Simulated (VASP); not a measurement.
A cell of TiC (rock salt) near equilibrium:

```
CELL_PARAMETERS angstrom
      0.00000     2.16711     2.16711
      2.16711     0.00000     2.16711
      2.16711     2.16711     0.00000
ATOMIC_POSITIONS crystal
  Ti 0.00000 0.00000 0.00000
  C  0.50000 0.50000 0.50000
```

Calculation: PBE GGA, VASP's PBE PAW potentials (set 64) (plane waves; VASP).

```csv
run,ΔE (meV/atom),σxx,σyy,σzz,"largest shear component, with its sign (GPa)",largest force (eV/Å)
as it is,0.0,-0.12,-0.12,-0.12,0.00,0.000
after one change,1.7,1.12,1.12,5.21,0.00,0.000
```
Stress is in GPa, positive when the cell is compressed.

Problem. What was changed between the two runs?
A. isotropic strain of +1.5 %
B. isotropic strain of +0.5 %
C. atom 1 (Ti) moved by 0.150 Å along x
D. uniaxial strain of -1.0 % along z

Solution. D, uniaxial strain of -1.0 % along z

The compound is TiC in the rock salt structure.
